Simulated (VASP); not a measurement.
ScIr: single point with r2SCAN

Crystal: ScIr.

```
Sc Ir
1.0
     3.20600    0.00000    0.00000
     0.00000    3.20600    0.00000
     0.00000    0.00000    3.20600
Sc Ir
1 1
Direct
  0.00000 0.00000 0.00000
  0.50000 0.50000 0.50000
```

```yaml
Program: VASP 6.6.1
Task: single point
Functional: r2SCAN
Potentials_or_basis: VASP PAW PBE potentials, release 64 (Sc_sv, Ir_sv_GW)
Cutoff: 620 eV
k_mesh: 8 × 8 × 8
Occupations: gaussian, width 0.05 eV
Spin: non-collinear spin, zero start, spin-orbit coupling
Starting_moments: "[[0.0, 0.0, 0.0], [0.0, 0.0, 0.0]] μB"
```

```
Pressure                                              : 1.7 GPa
Net moment                                            : 0.00 μB per cell
Valence electrons inside the program's atomic spheres : Sc 9.57; Ir 16.45
```

Moments on the atoms (μB; x, y, z):
```
Sc  0.00 0.00 0.00
Ir  0.00 0.00 0.00
```

Run time: 6.5 min on 1 thread of Intel(R) Xeon(R) 6975P-C (Granite Rapids) (shared host), peak memory 0.35 GiB.

Caveat: the PAW data sets were made with another functional, which shifts forces and pressure a little.
